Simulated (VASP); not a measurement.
OSZICAR of a VASP run on I:

### OSZICAR
```
       N       E                     dE             d eps       ncg     rms           ort
SDA:   1    -0.326538751700E+00   -0.32654E+00    0.00000E+00     8   0.423E-01   0.000E+00
SDA:   2    -0.367118799409E+00   -0.40580E-01   -0.40580E-01     8   0.153E+01   0.476E-01
CGA:   3    -0.806429852225E+00   -0.43931E+00   -0.46733E+00     8   0.150E+00   0.251E-01
CGA:   4    -0.862260904038E+00   -0.55831E-01   -0.55874E-01     8   0.544E-01  -0.270E-03
CGA:   5    -0.877286543559E+00   -0.15026E-01   -0.15024E-01     8   0.156E-01   0.199E-04
CGA:   6    -0.882763156299E+00   -0.54766E-02   -0.54776E-02     8   0.563E-02  -0.107E-04
CGA:   7    -0.884500280862E+00   -0.17371E-02   -0.17373E-02     8   0.143E-02  -0.356E-05
CGA:   8    -0.884983654907E+00   -0.48337E-03   -0.48357E-03     8   0.314E-03  -0.258E-05
CGA:   9    -0.885082619568E+00   -0.98965E-04   -0.98950E-04     8   0.785E-04   0.350E-06
CGA:  10    -0.885106036531E+00   -0.23417E-04   -0.23398E-04     8   0.185E-04   0.901E-06
CGA:  11    -0.885112003599E+00   -0.59671E-05   -0.59463E-05     8   0.455E-05   0.532E-06
CGA:  12    -0.885113744977E+00   -0.17414E-05   -0.17204E-05     8   0.125E-05   0.251E-06
CGA:  13    -0.885114214188E+00   -0.46921E-06   -0.46140E-06     8   0.338E-06   0.139E-06
   1 F= -.88511421E+00 E0= -.88511421E+00  d E =-.493782E-13  mag=     1.0000
```

Task: Which electronic solver shows in the log?

Result: It is steepest descent (the opening step of the all-band solvers) and then all-band conjugate gradients (ALGO = All or Conjugate). The INCAR had ALGO = All.

Task: How was spin treated?

Result: Collinear spin (ISPIN = 2): the summary line carries one mag value, 1.00 μB in the cell.

Task: Can the final energy be trusted as converged?

Result: The run converged. It stopped with EDIFF = 1E-6, NELM = 200 (HSE06 screened hybrid, plane waves, VASP's PBE PAW potentials (set 64)).

The cell is a free atom in a box. The total moment is imposed (NUPDOWN = 1), and it matches the one unpaired 5p electron of iodine's ground state. Spin–orbit coupling is left out.
